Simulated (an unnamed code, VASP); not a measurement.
# ZrSnGe (ZrSnGe in the AlB2 type) in two plane-wave programs

Aim: how closely do two programs agree when they are given the same cell, functional and k mesh? The cell is generated by rule, not measured, and may not be a known phase. The cell is taken from a series of runs on this material, whose earlier steps may have relaxed, scaled, displaced or heated it; both programs get it as it stands.

Calculated with the unnamed code; plane waves, with VASP 6.6.1 beside it; PBE.

The structure was built from a prototype and need not be the compound's stable phase.

### 1. The starting structure

It takes space group P-6m2 (No. 187, hexagonal). Conventional cell: a = 4.311 Å, b = 4.311 Å, c = 4.526 Å, α = 90.00°, β = 90.00°, γ = 120.00°. Nearest to Zr lie 6 Ge at 3.36 Å and 6 Sn at 3.36 Å. Nearest to Ge lie 3 Sn at 2.49 Å and 6 Zr at 3.36 Å. Nearest to Sn lie 3 Ge at 2.49 Å and 6 Zr at 3.36 Å. Farther neighbours are not listed.

### 2. VASP: single point, PBE

A single point takes one fixed geometry, so differences don't come from the geometry; what else differs is listed under the comparison.

Lines of VASP's logs that name or quote its potential files are left out.

File INCAR:

```
SYSTEM = ZrSnGe
PREC = Accurate
ENCUT = 500
EDIFF = 1E-06
NELM = 120
ISMEAR = 0
SIGMA = 0.1
LREAL = .FALSE.
ALGO = Normal
GGA = PE
NBANDS = 26
LASPH = .TRUE.
LORBIT = 11
LWAVE = .FALSE.
LCHARG = .FALSE.
ISIF = 2
GGA_COMPAT = .FALSE.
```

File POSCAR:

```
ZrSnGe
1.0
    4.3108100000      0.0000000000      0.0000000000
   -2.1554100000      3.7332700000      0.0000000000
    0.0000000000      0.0000000000      4.5263600000
Zr Ge Sn
1 1 1
Direct
    0.0000000000      0.0000000000      0.0000000000
    0.3333333333      0.6666666667      0.5000000000
    0.6666666667      0.3333333333      0.5000000000
```

File KPOINTS:

```
Automatic mesh
0
Gamma
6 6 4
0 0 0
```

The projector-augmented-wave data sets are Zr_sv, Ge_d and Sn_d (PBE family, release 64).

The run is started by

```
> mpirun -np 1 vasp_std
```

Numbers of over 12 decimals in the logs are rounded to 6 here.

Output:

```text
[banner, memory and clock lines left out]
running    1 mpi-ranks, on    1 nodes
 distrk:  each k-point on    1 cores,    1 groups
 distr:  one band on    1 cores,    1 groups

 POSCAR found type information on POSCAR ZrGeSn
 POSCAR found :  3 types and       3 ions
 LDA part: xc-table for (Slater+PW92), standard interpolation
 POSCAR, INCAR and KPOINTS ok, starting setup
 FFT: planning ... GRIDC
 FFT: planning ... GRID_SOFT
 FFT: planning ... GRID
 WAVECAR not read
 entering main loop
       N       E                     dE             d eps       ncg     rms          rms(c)
DAV:   1     0.395743294247E+03    0.39574E+03   -0.20660E+04  1218   0.304E+03
DAV:   2     0.388086854782E+02   -0.35693E+03   -0.34930E+03  1108   0.663E+02
DAV:   3    -0.140874604855E+02   -0.52896E+02   -0.51964E+02  1338   0.189E+02
DAV:   4    -0.169807537459E+02   -0.28933E+01   -0.28745E+01  1642   0.445E+01
DAV:   5    -0.170666287765E+02   -0.85875E-01   -0.85798E-01  1604   0.685E+00    0.797E+00
DAV:   6    -0.154210218059E+02    0.16456E+01   -0.10360E+01  1576   0.255E+01    0.249E+00
DAV:   7    -0.153585627981E+02    0.62459E-01   -0.91712E-01  1376   0.703E+00    0.167E+00
DAV:   8    -0.153430103470E+02    0.15552E-01   -0.80225E-02  1566   0.270E+00    0.296E-01
DAV:   9    -0.153418201598E+02    0.11902E-02   -0.76700E-03  1390   0.801E-01    0.106E-01
DAV:  10    -0.153418012450E+02    0.18915E-04   -0.67919E-04  1632   0.306E-01    0.260E-02
DAV:  11    -0.153418129371E+02   -0.11692E-04   -0.55232E-05  1440   0.787E-02    0.184E-02
DAV:  12    -0.153418118013E+02    0.11357E-05   -0.99879E-06  1232   0.222E-02    0.192E-03
DAV:  13    -0.153418117315E+02    0.69813E-07   -0.46143E-07   688   0.614E-03
   1 F= -.15341812E+02 E0= -.15333579E+02  d E =-.164649E-01
```

OUTCAR, selected parts (step 2):

```text
ion  position               nearest neighbor table
   1  0.000  0.000  0.000-   3 3.36   3 3.36   2 3.36   2 3.36   3 3.36   3 3.36   2 3.36   2 3.36
                             2 3.36   3 3.36   2 3.36   3 3.36
   2  0.333  0.667  0.500-   3 2.49   3 2.49   3 2.49   1 3.36   1 3.36   1 3.36   1 3.36   1 3.36
                             1 3.36
   3  0.667  0.333  0.500-   2 2.49   2 2.49   2 2.49   1 3.36   1 3.36   1 3.36   1 3.36   1 3.36
                             1 3.36

  LATTYP: Found a hexagonal cell.
 ALAT       =     4.3108100000
 C/A-ratio  =     1.0500022038

 Subroutine GETGRP returns: Found 12 space group operations
 (whereof 12 operations were pure point group operations)

The static configuration has the point symmetry D_3h.

 Found     21 irreducible k-points:

   k-points           NKPTS =     21   k-points in BZ     NKDIM =     21   number of bands    NBANDS=     26

   dimension x,y,z NGX =    32 NGY =   32 NGZ =   36
   dimension x,y,z NGXF=    64 NGYF=   64 NGZF=   72

   ENCUT  =  500.0 eV  36.75 Ry    6.06 a.u.   7.86  7.86  8.25*2*pi/ulx,y,z

   NELECT =      40.0000    total number of electrons

 k-points in reciprocal lattice and weights: Automatic mesh
   0.00000000  0.00000000  0.00000000       0.007
   0.16666667  0.00000000  0.00000000       0.042
   0.33333333  0.00000000  0.00000000       0.042
   0.50000000  0.00000000  0.00000000       0.021
   0.16666667  0.16666667  0.00000000       0.042
   0.33333333  0.16666667  0.00000000       0.083
   0.33333333  0.33333333  0.00000000       0.014
   0.00000000  0.00000000  0.25000000       0.014
   0.16666667  0.00000000  0.25000000       0.083
[...]
0.33333333  0.16666667  0.50000000       0.083
   0.33333333  0.33333333  0.50000000       0.014

 average (electrostatic) potential at core
       1 -77.1595       2 -71.6410       3 -99.4069

 E-fermi :   8.1137

 k-point     1 :       0.0000    0.0000    0.0000
  band No.  band energies     occupation
    ...
     16       5.1340      2.00000
     17       5.3261      2.00000
     18       5.3261      2.00000
     19       5.9419      2.00000
     20       6.4751      2.00000
     21       8.5659      0.00000
     22       8.5659      0.00000
     23       9.3905      0.00000
     24       9.3905      0.00000
     25       9.6150      0.00000
    ...

 k-point     2 :       0.1667    0.0000    0.0000
  band No.  band energies     occupation
    ...
     16       3.1300      2.00000
     17       5.0528      2.00000
     18       5.1463      2.00000
     19       6.4876      2.00000
     20       7.4963      2.00000
     21       8.4894      0.00000
     22       8.5699      0.00000
     23       8.8555      0.00000
     24       8.8608      0.00000
     25       9.7127      0.00000
    ...

 k-point     3 :       0.3333    0.0000    0.0000
  band No.  band energies     occupation
    ...
     16       0.8272      2.00000
     17       4.5622      2.00000
     18       5.2457      2.00000
     19       6.0246      2.00000
     20       8.0577      1.57172
     21       8.3465      0.00099
     22       8.9065      0.00000
     23       8.9494      0.00000
     24       8.9720      0.00000
     25      11.1361      0.00000
    ...

  Total        4.2038962      4.2038940     -6.7121873     -0.0000056     -0.0000000      0.0000000
  in kB       92.4624065     92.4623584   -147.6309020     -0.0001238     -0.0000000      0.0000000
  external PRESSURE =      12.4312876 kB  Pullay stress =       0.0000000 kB

  energy-cutoff  :      500.00
  volume of cell :       72.84
      direct lattice vectors                 reciprocal lattice vectors
     4.310810000  0.000000000  0.000000000     0.231974965  0.133931154  0.000000000
    -2.155410000  3.733270000  0.000000000     0.000000000  0.267861687  0.000000000
     0.000000000  0.000000000  4.526360000     0.000000000  0.000000000  0.220928075

 POSITION                                       TOTAL-FORCE (eV/Angst)
 -----------------------------------------------------------------------------------
      0.00000      0.00000      0.00000        -0.000000     -0.000000      0.000000
     -0.00000      2.48885      2.26318         0.000000     -0.000000      0.000000
      2.15540      1.24442      2.26318        -0.000000      0.000000      0.000000
 -----------------------------------------------------------------------------------
    total drift:                                0.000071     -0.000015      0.000000

  FREE ENERGIE OF THE ION-ELECTRON SYSTEM (eV)
  ---------------------------------------------------
  free  energy   TOTEN  =       -15.3418117315 eV

  energy  without entropy=      -15.3253467989  energy(sigma->0) =      -15.33357927

 total charge
# of ion       s       p       d       tot
------------------------------------------
    1        2.116   5.916   1.567   9.599
    2        1.202   1.200  10.047  12.449
    3        1.162   1.306  10.059  12.527
--------------------------------------------------
tot          4.480   8.423  21.673  34.575

[... 3 further parts left out ...]
```

The run ends at a pressure of 1.24 GPa.

### 3. The unnamed code: single point, PBE

The unnamed code runs on its PAW soft_1 files.

The same cell, functional, mesh and smearing now go to the unnamed code, which takes its cutoff from its data sets.

File input.yaml:

```yaml
crystal:
  lattice:
    - [4.31081, 0.0, 0.0]
    - [-2.15541, 3.73327, 0.0]
    - [0.0, 0.0, 4.52636]
  atoms:
    - { symbol: Zr, position: [0.0, 0.0, 0.0] }
    - { symbol: Ge, position: [0.33333333, 0.66666667, 0.5] }
    - { symbol: Sn, position: [0.66666667, 0.33333333, 0.5] }
kpoints:
  mp_grid: { grid: [6, 6, 4] }
hamiltonian:
  xc: pbe
  pseudopotentials: { kind: paw, paw: { folder: soft_1 } }
scf:
  occupations: { method: gaussian, width: 0.1 }
output:
  forces: true
  stress: true
  eigenvalues: true
```

The run is started by

```
> dft run input.yaml --threads 4 --pin off --max-ram 12288MiB --backend cpu --events-out ev --progress --plain --runs-dir out
```

Output:

```text
Engine: dft, x86_64-unknown-linux-gnu
Pseudopotentials: kind: paw
Pseudopotential: Zr, paw, valence charge 12, recommended cutoff 420 eV (normal), soft_1/Zr.paw
Pseudopotential: Ge, paw, valence charge 14, recommended cutoff 420 eV (normal), soft_1/Ge.paw
Pseudopotential: Sn, paw, valence charge 14, recommended cutoff 420 eV (normal), soft_1/Sn.paw
Functional definition: PBE
  parameter kappa = 0.804
  parameter beta = 0.066725
  exchange = pbe_x(kappa = kappa, mu = beta*pi^2/3)
  correlation = pbe_c(beta = beta)
Crystal: 3 atoms, lattice volume = 72.845 Å³
Basis set: ecut = 420 eV, 1449 PW (Γ), exchange–correlation on 60×60×64 points (8 copies of the dense FFT grid, shifted against one another)
Bands: 24, of which v1, the nominal top of the filled ones, is band 20 counted from 1 (19 counted from 0)
Symmetry: 12 space group operations
Space group: P-6m2 (ITA 187), of the structure as read, at distance tolerance 4.2e-5 Å
k-points: 21 of 144 (time reversal used)
Non-local potential: Zr, projectors of the file, l = 0: 3, l = 1: 2, l = 2: 2, l = 3: 1
Non-local potential: Ge, projectors of the file, l = 0: 2, l = 1: 2, l = 2: 3, l = 3: 1
Non-local potential: Sn, projectors of the file, l = 0: 2, l = 1: 2, l = 2: 2, l = 3: 1
PAW form: soft (Blöchl's): semilocal exchange-correlation on the pseudo side does not see the compensation charge
PAW one-centre angular grid: Zr, 590 points (default); XC on 64 Gauss nodes
PAW one-centre angular grid: Ge, 590 points (default); XC on 64 Gauss nodes
PAW one-centre angular grid: Sn, 590 points (default); XC on 64 Gauss nodes
Initial density: superposition of atomic densities (chi_scale 0.1, normalization cell, long waves kept (reshape's long-wave potential 0.00 eV rms))
Initial wavefunctions: pseudopotential atomic-orbital guess
Functional: x = pbe(κ = 0.804, μ = 0.219515), c = pbe(β = 0.066725)
SCF iter   1: F=—  HF=-14502.076217 eV  |F-HF|=—  |Δ(HF+E_count)|=         —  Δρ=3.69e-2  dr2=2.27e0  ethr=3.10e-3  ⟨swp⟩=6.1  Hψ=5105  notcnv=0
automatic band count: the SCF goes on with 28 bands, as 24 were too few: the levels above may hold too much charge
preconditioner: auto → Kerker (q_TF=auto, 2.469 Å⁻¹)  [metal: Δε(μ)=0.019 eV  Ē_g=17.680 eV  σ=0.100 eV  W_gap=0.11  n_scr=20 (ndim 8)  ℏωp=24.6 eV  f_vac=0.000  D(μ)=4.42/eV (n_scr^D=52)]
SCF iter   2: F=—  HF=-14501.730598 eV  |F-HF|=—  |Δ(HF+E_count)|=   3.46e-1  Δρ=2.02e-2  dr2=6.63e-1  ethr=3.10e-3  ⟨swp⟩=2.0  Hψ=861  notcnv=0  defer=36
SCF iter   3: F=—  HF=-14501.608120 eV  |F-HF|=—  |Δ(HF+E_count)|=   1.22e-1  Δρ=5.03e-3  dr2=3.41e-2  ethr=1.66e-3  ⟨swp⟩=2.5  Hψ=864  notcnv=0  defer=36
SCF iter   4: F=—  HF=-14501.597033 eV  |F-HF|=—  |Δ(HF+E_count)|=   1.11e-2  Δρ=1.51e-3  dr2=1.77e-3  ethr=8.52e-5  ⟨swp⟩=2.0  Hψ=1114  notcnv=0  defer=37
SCF iter   5: F=—  HF=-14501.596915 eV  |F-HF|=—  |Δ(HF+E_count)|=   1.18e-4  Δρ=5.27e-4  dr2=2.27e-4  ethr=4.43e-6  ⟨swp⟩=2.0  Hψ=884  notcnv=0  defer=37
SCF iter   6: F=—  HF=-14501.596903 eV  |F-HF|=—  |Δ(HF+E_count)|=   1.13e-5  Δρ=1.16e-4  dr2=1.22e-5  ethr=5.67e-7  ⟨swp⟩=2.0  Hψ=891  notcnv=0  defer=37
SCF iter   7: F=—  HF=-14501.596898 eV  |F-HF|=—  |Δ(HF+E_count)|=   5.38e-6  Δρ=3.02e-5  dr2=1.07e-6  ethr=3.06e-8  ⟨swp⟩=2.9  Hψ=957  notcnv=0  defer=37
SCF iter   8: F=-14501.596898 eV  HF=-14501.596898 eV  |F-HF|=2.67e-8  |Δ(HF+E_count)|=   1.64e-7  Δρ=7.41e-6  dr2=7.33e-8  ethr=2.50e-10  ⟨swp⟩=10.7  Hψ=2865  notcnv=0
SCF 1 converged in 8 iterations: F = -14501.596898 eV  dr2 = 7.33e-8
  greatest PAW one-centre occupation: 0.998 electrons in one spin orbital (limit 2), on the Ge atom at site 1 (counted from 0), in its partial waves of l = 2
SCF converged after 8 iterations
Free energy (F): -14501.596898 eV
Harris-Foulkes:  -14501.596898 eV  (|F-HF|=2.67e-8)
Internal energy: -14501.580460 eV  (E = F + TS)
E sigma→0 (E₀):  -14501.588679 eV
Entropy (-TS):   -0.016438 eV (-5.479 meV/atom)
Fermi energy:    11.844966 eV
--- Per-component energies (eV) ---
  E_band       = -322.385208
  E_kinetic    = 575.286928
  E_local      = -4006.165069  (includes V_loc(G=0)·N_el)
  E_nonlocal   = 436.835078
  E_hartree    = 1852.665864
  E_xc         = -351.608532
  E_vxc        = -327.380348  (∫ρ·V_xc dr)
  E_paw        = -9345.125723  (= ΣΔE_a)
  E_vpaw       = -706.297615  (= ΣTr[D̂ρ^β])
  E_aug_tail   = 0.000289  (compensation charges beyond the density's cutoff)
  E_ewald      = -3663.469296
  E_smearing   = -0.016438  (= −TS)
  E_closure    = -0.000000  (closes the sum)
  Σ components = -14501.596898   (vs F -14501.596898, Δ=0.00e0)
--- Forces (eV/Å), atoms counted from 1 ---
  atom   1  Zr    -0.00000000     0.00000000    -0.00000000
  atom   2  Ge     0.00000000     0.00000000    -0.00000000
  atom   3  Sn    -0.00000000    -0.00000000     0.00000000
  max |Σ_I F_I| component: 3.70e-17 eV/Å
--- Stress (GPa, compression-positive) ---
        9.328327      -0.000000       0.000000
        0.000000       9.328327       0.000000
        0.000000       0.000000     -14.714948
  P = ⅓ Tr σ = 1.3139 GPa (13.139 kbar)
--- Band table (eV; the first three rows and the last of 21) ---
  k-point 0: bands = [... 16 lower, 9.0585, 9.0585, 9.6731, 10.2070, 12.2969, 12.2969, 13.1222, 13.1222, ... 4 higher]
  k-point 1: bands = [... 16 lower, 9.3811, 9.3811, 10.0694, 11.3447, 11.3447, 11.4674, 12.4830, 12.4830, ... 4 higher]
  k-point 2: bands = [... 16 lower, 9.8877, 9.8877, 10.3408, 10.8936, 10.8936, 11.5936, 11.5936, 12.2898, ... 4 higher]
  k-point 20: bands = [... 16 lower, 6.6537, 8.8737, 8.8800, 12.2308, 12.5314, 12.9592, 13.0334, 13.6428, ... 4 higher]
```

It took 0.82 s on 4 threads of Intel Xeon 6975P-C (Granite Rapids), shared host; peak memory 0.46 GiB.

The run ends at a pressure of 1.31 GPa.

### 4. Differences

Known differences besides the potentials themselves: the cutoff is 420 eV in the unnamed code and 500 eV in VASP. Total energies have different zeros and are not compared.

Both answers:

```csv
quantity,unnamed code,VASP,difference
pressure (GPa),1.31,1.24,+0.07
```

### 5. Summary of results

- difference in pressure (single point, PBE): 0.071 GPa

**Reading.** The difference in pressure is 0.071 GPa (single point, PBE), within the 1 GPa picked in this series as the mark of a large difference. How closely two codes agree says nothing of how well the functional describes the real material.

[Lines on the potential files, build, host, timing and source positions are cut from VASP's logs without a mark.]

[Logs are printed without paths, hosts, clocks, repeated set-up lines and the standing remarks that a program may print on its own settings, such as how far it seeks lower states.]

[Hosts, paths, dates, database ids (printed as entryN), source tags and the programs' standing remarks are cut or masked in the printed files.]

[VASP runs that did not converge can be left out without a line of their own.]
